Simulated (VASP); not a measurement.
Mg$_{2}$Ge (antifluorite) is relaxed at rising pressure, each step from the one before. Symmetry mostly holds the structure type, and other phases were not tried. The mesh follows the cell, and a change of mesh leaves a small step in the series. Between 0 and 5 GPa both mesh and smearing change, so the first changes in volume and enthalpy are less certain than the later ones.

```xyz
3
Lattice="0.0000 3.1342 3.1342 3.1342 0.0000 3.1342 3.1342 3.1342 0.0000" Properties=species:S:1:pos:R:3 pbc="T T T"
Mg     1.5671     1.5671     1.5671
Mg     4.7013     4.7013     4.7013
Ge     0.0000     0.0000     0.0000
```

Calculation: LDA (Ceperley-Alder, Perdew-Zunger), VASP's LDA PAW potentials (set 64) (plane waves; VASP). Numerical set-up: 500 eV cut-off, Γ-centred meshes as listed, Gaussian smearing of 0.05 eV at 0 GPa and first-order Methfessel–Paxton smearing of 0.1 eV from 5 GPa up, potentials Mg Ge_d.

| P (GPa) | V (Å³/atom) | H − H(0) (eV/atom) | space group | k-mesh |
|---|---|---|---|---|
| 0 | 20.52 | 0.000 | Fm-3m | 6×6×6 |
| 5 | 19.12 | 0.610 | Fm-3m | 9×9×9 |
| 10 | 18.00 | 1.188 | Fm-3m | 9×9×9 |
| 20 | 16.50 | 2.262 | Fm-3m | 9×9×9 |
| 30 | 15.40 | 3.255 | Fm-3m | 9×9×9 |
| 45 | 14.22 | 4.639 | Fm-3m | 10×10×10 |

Pressures at which the relaxation failed are left out.
